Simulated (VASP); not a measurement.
Input of a VASP 6.6.1 run:

Contents of INCAR:

```
SYSTEM = Si4Br
PREC = Accurate ; ENCUT = 520
EDIFF = 1E-6 ; ISMEAR = 0
SIGMA = 0.03 ; LREAL = .FALSE.
LASPH = .TRUE. ; NELM = 100
ALGO = Normal ; ISIF = 2
LWAVE = .FALSE. ; LCHARG = .TRUE.
LDIPOL = .TRUE. ; IDIPOL = 3
DIPOL = 0.5 0.5 0.500 ; GGA = PE
LVHAR = .TRUE. ; LVACPOTAV = .TRUE.
KPAR = 4
```

File KPOINTS:

```
regular mesh
0
G
  8 8 1
  0 0 0
```

Contents of POSCAR:

```
Si4Br                                   
1.0
    3.8668983000      0.0000000000      0.0000000000
   -1.9334491000      3.3488322000      0.0000000000
    0.0000000000      0.0000000000     28.7612019600
  Si              Br            
     8     2
Direct
     1.0000000000000000    0.0000000000000000    0.3219974212390289
     0.6666669999999968    0.3333330000000032    0.3487989726822529
     0.6666669999999968    0.3333330000000032    0.4312780235560226
     0.3333330000000032    0.6666669999999968    0.4588065515673436
     0.3333330000000032    0.6666669999999968    0.5411969384326538
     0.0000000000000000    0.0000000000000000    0.5687254764439758
     0.0000000000000000    1.0000000000000000    0.6512010273177471
     0.6666669999999968    0.3333330000000032    0.6780025787609710
     0.6666669999999968    0.3333330000000032    0.7559925828535393
     0.0000000000000000    1.0000000000000000    0.2440074171464607
```

Potentials or basis: VASP PAW PBE potentials, release 64 (Si, Br).

Run with:

```console
$ cat potpaw_PBE.64/Si/POTCAR potpaw_PBE.64/Br/POTCAR > POTCAR
$ mpirun -np 4 vasp_std > vasp.out
```

Problem. Predict the ionisation potential of the upper face.

Solution. 5.34 eV.

Problem. Estimate the band gap on the k mesh.

Solution. 0.84 eV, indirect (least direct gap 1.49 eV).

Forces on the atoms (eV/Å):
```
Si   0.000  0.000  0.006
Si   0.000  0.000  0.008
Si   0.000  0.000  0.003
Si   0.000  0.000  0.008
Si   0.000  0.000 -0.008
Si   0.000  0.000 -0.003
Si   0.000  0.000 -0.008
Si   0.000  0.000 -0.006
Br   0.000  0.000 -0.007
Br   0.000  0.000  0.007
```

As with any semilocal functional, this PBE gap is likely too small.

The VASP run behind this took 2.4 min of wall time on 4 MPI ranks of AMD EPYC 7R43 (Zen 3). The host was shared with other jobs, which can slow a run.
